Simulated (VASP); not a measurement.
Here is the system:

```yaml
crystal:
  lattice:
    - [1.87391, -3.24571, 0.00000]
    - [1.87391, 3.24571, 0.00000]
    - [0.00000, 0.00000, 5.67254]
  atoms:
    - { symbol: Mn, position: [0.00000, 0.00000, 0.50000], spin: 3.8 }
    - { symbol: Mn, position: [0.00000, 0.00000, 0.00000], spin: 3.8 }
    - { symbol: As, position: [0.33333, 0.66667, 0.25000], spin: -0.2 }
    - { symbol: As, position: [0.66667, 0.33333, 0.75000], spin: -0.2 }
```

Method: r2SCAN meta-GGA, VASP's PBE PAW potentials (set 64) (plane waves; VASP 6.6.1). Run with 400 eV cut-off, 9×9×5 Γ-centred mesh, first-order Methfessel-Paxton smearing of 0.10 eV, potentials Mn_pv As.

Q: What does the run give for the cell moment, energy per atom (σ→0), band gap (on the k-mesh) with the smallest direct gap where there is one?

A: 
```
Item                                                        Result
------------------------  ----------------------------------------
band gap (on the k-mesh)  none (metal, semimetal or under 0.01 eV)
cell moment                                                7.30 μB
energy per atom (σ→0)                              -15.219 eV/atom
```

Q: Give the moment on each site (PAW-sphere projection).

A: 
| site | moment (μB) |
|---|---|
| Mn1 | 3.76 |
| Mn2 | 3.76 |
| As3 | -0.17 |
| As4 | -0.17 |

Only differences to runs with the same potentials and settings are physical.

The compound is MnAs in the NiAs type structure. It was relaxed first. The start is the result of an earlier pass.
